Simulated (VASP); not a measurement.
VASP runs on GaN (wurtzite) share one base input (PBE GGA, plane waves, VASP's PBE PAW potentials (set 64)) and change the settings named in each case.

INCAR:
```
SYSTEM = GaN
PREC = Accurate
ENCUT = 700
EDIFF = 1E-7
NELM = 100
ALGO = Normal
LREAL = .FALSE.
LASPH = .TRUE.
ISMEAR = 0
SIGMA = 0.05
GGA = PE
LMAXMIX = 4
LWAVE = .FALSE.
LCHARG = .FALSE.
ISIF = 2
```

### KPOINTS
```
Regular mesh
0
Gamma
  7 7 4
```

### POSCAR
```
GaN
1
    1.5950000000    -2.7626210000     0.0000000000
    1.5950000000     2.7626210000     0.0000000000
    0.0000000000     0.0000000000     5.1900000000
Ga N
2 2
Direct
  0.6666670000   0.3333330000   0.5000000000
  0.3333330000   0.6666670000   0.0000000000
  0.6666670000   0.3333330000   0.8770000000
  0.3333330000   0.6666670000   0.3770000000
```

POTCAR, in this order: Ga_d N (PBE.64 set). Program: vasp_std.

| change | P (GPa) | electronic steps |
|---|---|---|
| base run | 5.04 | 15 |
| LOPTICS = .TRUE., NBANDS = 19, NEDOS = 601 | 5.02 | 16 |
| LOPTICS = .TRUE., NBANDS = 20, NEDOS = 601 | 5.03 | 15 |
| LOPTICS = .TRUE., NBANDS = 22, NEDOS = 601 | 5.04 | 15 |
| LOPTICS = .TRUE., NBANDS = 26, NEDOS = 601 | 5.02 | 18 |
| LOPTICS = .TRUE., NBANDS = 34, NEDOS = 601 | 5.06 | 15 |
| LOPTICS = .TRUE., NBANDS = 50, NEDOS = 601 | 5.03 | 16 |
| LOPTICS = .TRUE., NBANDS = 82, NEDOS = 601 | 5.03 | 15 |
| LOPTICS = .TRUE., NBANDS = 146, NEDOS = 601 | 5.03 | 14 |

The compound is GaN in the wurtzite structure. The cell was not relaxed at this level. Empty bands and LOPTICS don't change the ground-state pressure of an insulator: the scatter between 5.02 and 5.06 GPa is numerical noise, not an effect of NBANDS.
